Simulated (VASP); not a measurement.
Data:

```
CELL_PARAMETERS angstrom
      0.00000     2.02242     2.02242
      2.02242     0.00000     2.02242
      2.02242     2.02242     0.00000
ATOMIC_POSITIONS crystal
  Al 0.50000 0.50000 0.50000
  N  0.00000 0.00000 0.00000
```

All values below come from PBEsol GGA, VASP's PBE PAW potentials (set 64) (plane waves; VASP 6.6.1). Numerical set-up: 520 eV cut-off, 11×11×11 Γ-centred mesh, Gaussian smearing of 0.010 eV, potentials Al N.

Give the electronic dielectric tensor ε∞ (DFPT, local fields included).

```
5.16  0.00  0.00
0.00  5.16  0.00
0.00  0.00  5.16
```

Give the Born effective charges.

```
atom   Z*xx   Z*yy   Z*zz   mean
----  -----  -----  -----  -----
Al1    2.95   2.95   2.95   2.95
N2    -2.95  -2.95  -2.95  -2.95
```

The structure comes from a computed database's AlN entry (Fm-3m); how it stands against other phases isn't given here. It was relaxed first.
